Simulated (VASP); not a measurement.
Consider the following.

```
CELL_PARAMETERS angstrom
      0.00000     3.07170     3.07170
      3.07170     0.00000     3.07170
      3.07170     3.07170     0.00000
ATOMIC_POSITIONS crystal
  Hg 0.00000 0.00000 0.00000
  Se 0.25000 0.25000 0.25000
```

The numbers are results of PBEsol GGA, VASP's PBE PAW potentials (set 64) (plane waves; VASP), not measurements. Settings: 480 eV cut-off, 10×10×10 Γ-centred mesh, first-order Methfessel-Paxton smearing of 0.10 eV, potentials Hg Se.

Unless said otherwise, spin-orbit coupling is left out, though it shifts the bands of the heavy elements here.

Each row applies one change to this cell, which was relaxed at other settings and keeps the small stress of the first row; at a fixed cut-off the stress holds a Pulay part, so it need not integrate to ΔE exactly. Stress is in GPa, positive when the cell is compressed.

| change | ΔE (meV/atom) | σxx | σyy | σzz | largest shear component, with its sign (GPa) |
|---|---|---|---|---|---|
| none | 0.0 | 0.04 | 0.04 | 0.04 | 0.00 |
| biaxial strain of -1.5 % in the xy plane | 5.0 | 1.78 | 1.78 | 1.59 | 0.00 |
| isotropic strain of +3.0 % | ? | ? | ? | ? | ? |
| biaxial strain of +1.0 % in the yz plane | 1.7 | -0.84 | -0.99 | -0.99 | 0.00 |
| isotropic strain of +4.0 % | 55.9 | -4.47 | -4.47 | -4.47 | 0.00 |
| uniaxial strain of +3.0 % along z | ? | ? | ? | ? | ? |

**Question.** What belongs in the gaps?

**Answer.** 
- uniaxial strain of +3.0 % along z, ΔE (meV/atom): 4.5
- uniaxial strain of +3.0 % along z, σxx: -1.23
- uniaxial strain of +3.0 % along z, σyy: -1.23
- uniaxial strain of +3.0 % along z, σzz: -1.73
- uniaxial strain of +3.0 % along z, largest shear component, with its sign (GPa): 0.00
- isotropic strain of +3.0 %, ΔE (meV/atom): 32.4
- isotropic strain of +3.0 %, σxx: -3.62
- isotropic strain of +3.0 %, σyy: -3.62
- isotropic strain of +3.0 %, σzz: -3.62
- isotropic strain of +3.0 %, largest shear component, with its sign (GPa): 0.00

Failed runs are left out, and for metals the shear rows, which the mesh's noise covers.

The compound is HgSe in the zinc blende structure.
